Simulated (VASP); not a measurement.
Data:

```
Tl
1.0
    1.72766    -2.99240     0.00000
    1.72766     2.99240     0.00000
    0.00000     0.00000     5.53559
Tl
2
Direct
  0.33333   0.66667   0.25000
  0.66667   0.33333   0.75000
```

The numbers are results of PBE GGA with D3 dispersion (Becke-Johnson damping), VASP's PBE PAW potentials (set 64) (plane waves; VASP), not measurements. Run with 520 eV cut-off, 12×12×7 Γ-centred mesh, first-order Methfessel-Paxton smearing of 0.10 eV, potentials Tl_d.

Q: The ions and cell shape at fixed volume are relaxed. Give the cell that the relaxation ends in.

A: 
```
Tl
1.0
    1.74976    -3.03067     0.00000
    1.74976     3.03067     0.00000
    0.00000     0.00000     5.39665
Tl
2
Direct
  0.33333   0.66667   0.25000
  0.66667   0.33333   0.75000
```
Space group P6_3/mmc (194), at a tolerance of 0.03 Å.

Q: How much energy does the relaxation gain?

A: The energy (σ→0) changes by -3.3 meV/atom, in 5 ionic steps.

The compound is Tl in the hcp structure. This cell is one point of a volume scan, at 0.97 of the reference volume. Symmetry was kept, so distortions that lower it aren't found.
